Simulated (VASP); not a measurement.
Output of a VASP run:

### OSZICAR
```
       N       E                     dE             d eps       ncg     rms          rms(c)
DAV:   1     0.363366423146E+02    0.36337E+02   -0.74684E+03  1702   0.674E+02
DAV:   2    -0.338464804070E+02   -0.70183E+02   -0.65319E+02  2307   0.104E+02
DAV:   3    -0.376482131754E+02   -0.38017E+01   -0.37574E+01  2193   0.236E+01
DAV:   4    -0.377155549961E+02   -0.67342E-01   -0.67251E-01  2139   0.388E+00
DAV:   5    -0.377171685999E+02   -0.16136E-02   -0.16131E-02  2193   0.570E-01    0.691E+00
DAV:   6    -0.357526926386E+02    0.19645E+01   -0.40680E+00  1905   0.643E+00    0.385E+00
DAV:   7    -0.355046961702E+02    0.24800E+00   -0.14647E+00  2112   0.402E+00    0.171E+00
DAV:   8    -0.355053413185E+02   -0.64515E-03   -0.86509E-02  2003   0.122E+00    0.433E-01
DAV:   9    -0.355047092013E+02    0.63212E-03   -0.18076E-03  2166   0.213E-01    0.364E-01
DAV:  10    -0.355047282520E+02   -0.19051E-04   -0.29610E-03  1961   0.190E-01    0.389E-01
DAV:  11    -0.355046719111E+02    0.56341E-04   -0.15232E-04  2252   0.574E-02    0.136E-01
DAV:  12    -0.355046474148E+02    0.24496E-04   -0.56755E-05  2066   0.257E-02    0.259E-02
DAV:  13    -0.355046434487E+02    0.39661E-05   -0.29098E-05  2115   0.181E-02    0.398E-02
DAV:  14    -0.355046431806E+02    0.26810E-06   -0.24788E-06  1723   0.618E-03
   1 F= -.35504643E+02 E0= -.35504643E+02  d E =-.781183E-08
```

File OUTCAR:
```
------------------------ aborting loop because EDIFF is reached ----------------------------------------
  FORCE on cell =-STRESS in cart. coord.  units (eV):
  Direction    XX          YY          ZZ          XY          YZ          ZX
  --------------------------------------------------------------------------------------
  Total       -4.8805937     -4.8805937     -4.9489930      0.0263367      0.0000000      0.0000000
  in kB      -28.6572907    -28.6572907    -29.0589094      0.1546409      0.0000000      0.0000000
  external PRESSURE =     -28.7911636 kB  Pullay stress =       0.0000000 kB
  volume of cell :      272.87
      direct lattice vectors                 reciprocal lattice vectors
     0.000000000  6.486086000  6.486086000    -0.077088093  0.077088093  0.077088093
     6.486086000  0.000000000  6.486086000     0.077088093 -0.077088093  0.077088093
     3.243043000  3.243043000  0.000000000     0.154176186  0.154176186 -0.154176186
  FREE ENERGIE OF THE ION-ELECTRON SYSTEM (eV)
  ---------------------------------------------------
  free  energy   TOTEN  =       -35.5046431806 eV

  energy  without entropy=      -35.5046431728  energy(sigma->0) =      -35.50464318
```
(Selected blocks of OUTCAR.)

**POSCAR**
```
Mg2Si
1
    0.0000000000     6.4860860000     6.4860860000
    6.4860860000     0.0000000000     6.4860860000
    3.2430430000     3.2430430000     0.0000000000
Mg Si
8 4
Direct
  0.1250000000   0.1250000000   0.2500000000
  0.1250000000   0.6250000000   0.2500000000
  0.6250000000   0.1250000000   0.2500000000
  0.6250000000   0.6250000000   0.2500000000
  0.3750000000   0.3750000000   0.7500000000
  0.3750000000   0.8750000000   0.7500000000
  0.8750000000   0.3750000000   0.7500000000
  0.8750000000   0.8750000000   0.7500000000
  0.0000000000   0.0000000000   0.0000000000
  0.0000000000   0.5000000000   0.0000000000
  0.5000000000   0.0000000000   0.0000000000
  0.5000000000   0.5000000000   0.0000000000
```

Q: Write an INCAR and KPOINTS that could have produced this output.

A: One answer among several that fit: the input of the run itself, PBE GGA, plane waves, VASP's PBE PAW potentials (set 64).

INCAR:
```
ALGO=Normal
EDIFF=1E-6
ENCUT=300
GGA=PE
ISIF=2
ISMEAR=-1
LASPH=.TRUE.
LCHARG=.FALSE.
LREAL=.FALSE.
LWAVE=.FALSE.
NELM=100
PREC=Accurate
SIGMA=0.01
SYSTEM=Mg2Si
```

### KPOINTS
```
Automatic mesh
0
Gamma
4 4 7
0 0 0
```

POTCAR, in this order: Mg Si (PBE.64 set). Program: vasp_std.

The structure comes from a computed database's Mg2Si entry; how it stands against other phases isn't given here. The cell was not relaxed at this level. The run is one of a series of settings (KPOINTS 4×4×7 Γ-centred mesh against the base run), some of them coarse on purpose.
